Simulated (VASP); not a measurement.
**A VASP 6.6.1 single-point calculation on LuBi**

INCAR

```
LCHARG = .FALSE.
LWAVE = .FALSE.
NSW = 0
ISIF = 2
NELM = 120
SIGMA = 0.02
PREC = Accurate
ISMEAR = -1
EDIFF = 1E-9
ENCUT = 520
NBANDS = 19
LASPH = .TRUE.
LREAL = .FALSE.
ISYM = 1
IBRION = -1
GGA = PE
```

KPOINTS

```
KPOINTS created by Atomic Simulation Environment
0
Gamma
6 6 6
0 0 0
```

POSCAR

```
Lu Bi
 1.0000000000000000
    -0.0000000000000000    3.4623562627262343    3.4623562627262343
     3.4623562627262343    0.0000000000000000    3.4623562627262343
     3.4623562627262343    3.4623562627262343    0.0000000000000000
 Lu  Bi
   1   1
Cartesian
  0.0000000000000000  0.0000000000000000 -0.0000000000000000
  1.7311781313631172  1.7311781313631172  1.7311781313631172
```

The recommended PBE PAW datasets give the neutral cell 24 valence electrons.

Command

```
mpirun -np 1 vasp_std
```

OSZICAR

```
N       E                     dE             d eps       ncg     rms          rms(c)
DAV:   1     0.169391136408E+03    0.16939E+03   -0.12162E+04   930   0.135E+03
DAV:   2     0.183043243914E+01   -0.16756E+03   -0.16477E+03   999   0.530E+02
DAV:   3    -0.902585337034E+01   -0.10856E+02   -0.10807E+02   976   0.122E+02
DAV:   4    -0.928633258723E+01   -0.26048E+00   -0.26018E+00   970   0.163E+01
DAV:   5    -0.930507671738E+01   -0.18744E-01   -0.18741E-01  1034   0.391E+00    0.167E+01
DAV:   6    -0.895080239988E+01    0.35427E+00   -0.60983E-01  1192   0.740E+00    0.105E+01
DAV:   7    -0.892318065811E+01    0.27622E-01   -0.41187E-01  1136   0.669E+00    0.141E+00
DAV:   8    -0.891633550949E+01    0.68451E-02   -0.61344E-02   984   0.289E+00    0.255E-01
DAV:   9    -0.891677584116E+01   -0.44033E-03   -0.37732E-03  1002   0.670E-01    0.177E-01
DAV:  10    -0.891688471278E+01   -0.10887E-03   -0.26807E-04   984   0.165E-01    0.367E-02
DAV:  11    -0.891695370351E+01   -0.68991E-04   -0.19967E-04   706   0.159E-01    0.422E-02
DAV:  12    -0.891695136513E+01    0.23384E-05   -0.29222E-05   901   0.727E-02    0.751E-03
DAV:  13    -0.891695245673E+01   -0.10916E-05   -0.31512E-06   940   0.958E-03    0.424E-03
DAV:  14    -0.891695250118E+01   -0.44451E-07   -0.41999E-07   936   0.686E-03    0.269E-03
DAV:  15    -0.891695247302E+01    0.28165E-07   -0.10465E-07   960   0.282E-03    0.325E-04
DAV:  16    -0.891695247659E+01   -0.35743E-08   -0.31840E-09   677   0.493E-04    0.998E-05
DAV:  17    -0.891695247917E+01   -0.25802E-08   -0.29285E-10   488   0.403E-04    0.123E-04
DAV:  18    -0.891695247921E+01   -0.39108E-10   -0.20179E-10   427   0.311E-04
   1 F= -.89169525E+01 E0= -.89169525E+01  d E =-.391968E-12
```

From OUTCAR

```
k-points           NKPTS =     16   k-points in BZ     NKDIM =     16   number of bands    NBANDS=     19

   NELECT =      24.0000    total number of electrons

   dimension x,y,z NGX =    36 NGY =   36 NGZ =   36
   dimension x,y,z NGXF=    72 NGYF=   72 NGZF=   72

  energy-cutoff  :      520.00
  volume of cell :       83.01
      direct lattice vectors                 reciprocal lattice vectors
     0.000000000  3.462356263  3.462356263    -0.144410327  0.144410327  0.144410327
     3.462356263  0.000000000  3.462356263     0.144410327 -0.144410327  0.144410327
     3.462356263  3.462356263  0.000000000     0.144410327  0.144410327 -0.144410327

 k-points in reciprocal lattice and weights: KPOINTS created by Atomic Simulation Env
   0.00000000  0.00000000  0.00000000       0.005
   0.16666667  0.00000000  0.00000000       0.037
   0.33333333  0.00000000  0.00000000       0.037
   0.50000000  0.00000000  0.00000000       0.019
   0.16666667  0.16666667  0.00000000       0.028
   0.33333333  0.16666667  0.00000000       0.111
   0.50000000  0.16666667  0.00000000       0.111
  -0.33333333  0.16666667  0.00000000       0.111
   ...

 E-fermi :   2.3419

 k-point     1 :       0.0000    0.0000    0.0000
  band No.  band energies     occupation
      1     -24.9617      2.00000
      2     -24.9617      2.00000
      3     -24.9617      2.00000
      4     -18.8429      2.00000
      5     -18.8429      2.00000
      6     -18.8429      2.00000
      7     -18.8297      2.00000
      8     -18.8297      2.00000
      9      -7.7863      2.00000
     10       1.4707      2.00000
     11       1.4707      2.00000
     12       1.4707      2.00000
     13       3.6315      0.00000
     14       4.9057      0.00000
     15       4.9057      0.00000
     16       8.5095      0.00000
     17       8.5097      0.00000
     18       8.5264      0.00000
     19       8.8736      0.00000

 k-point     2 :       0.1667    0.0000    0.0000
  band No.  band energies     occupation
      1     -24.9631      2.00000
      2     -24.9616      2.00000
      3     -24.9616      2.00000
      4     -18.8476      2.00000
      5     -18.8442      2.00000
      6     -18.8442      2.00000
      7     -18.8289      2.00000
      8     -18.8289      2.00000
      9      -7.6709      2.00000
     10       0.7602      2.00000
     11       1.5309      2.00000
     12       1.5309      2.00000
     13       4.6576      0.00000
     14       4.8009      0.00000
     15       4.8009      0.00000
     16       6.8734      0.00000
     17       8.0695      0.00000
     18       8.0695      0.00000
     19       8.6843      0.00000

 k-point     3 :       0.3333    0.0000    0.0000
  band No.  band energies     occupation
      1     -24.9658      2.00000
      2     -24.9616      2.00000
      3     -24.9616      2.00000
      4     -18.8570      2.00000
      5     -18.8461      2.00000
      6     -18.8461      2.00000
      7     -18.8280      2.00000
      8     -18.8280      2.00000
      9      -7.4246      2.00000
     10      -0.0395      2.00000
     11       1.6284      2.00000
     12       1.6284      2.00000
     13       4.8492      0.00000
     14       4.8492      0.00000
     15       5.0771      0.00000
     16       5.9163      0.00000
     17       7.0442      0.00000
     18       7.0442      0.00000
     19       9.1226      0.00000

 ...

  Total        0.3355342      0.3355342      0.3355342      0.0000000     -0.0000000      0.0000000
  in kB        6.4759292      6.4759292      6.4759292      0.0000000     -0.0000000      0.0000000
  external PRESSURE =       6.4759292 kB  Pullay stress =       0.0000000 kB

 POSITION                                       TOTAL-FORCE (eV/Angst)
 -----------------------------------------------------------------------------------
      0.00000      0.00000      0.00000         0.000000      0.000000      0.000000
      1.73118      1.73118      1.73118        -0.000000     -0.000000     -0.000000
 -----------------------------------------------------------------------------------
    total drift:                               -0.000000     -0.000000     -0.000000

  FREE ENERGIE OF THE ION-ELECTRON SYSTEM (eV)
  ---------------------------------------------------
  free  energy   TOTEN  =        -8.9169524792 eV

  energy  without entropy=       -8.9169524792  energy(sigma->0) =       -8.91695248
```

It converged. Results: gap between bands v and c on the k mesh 1.50 eV; least direct gap on the k mesh 1.50 eV; pressure 0.6 GPa. Band v is the last that the valence electrons fill when counted band by band, and c is the next.

On sound settings PBE gives a gap of 1.50 eV on its mesh and a pressure of 0.6 GPa for the intended cell.

The run took about 43 s on one core of a shared host (Intel Xeon Platinum 8488C) and held 0.21 GiB at most.
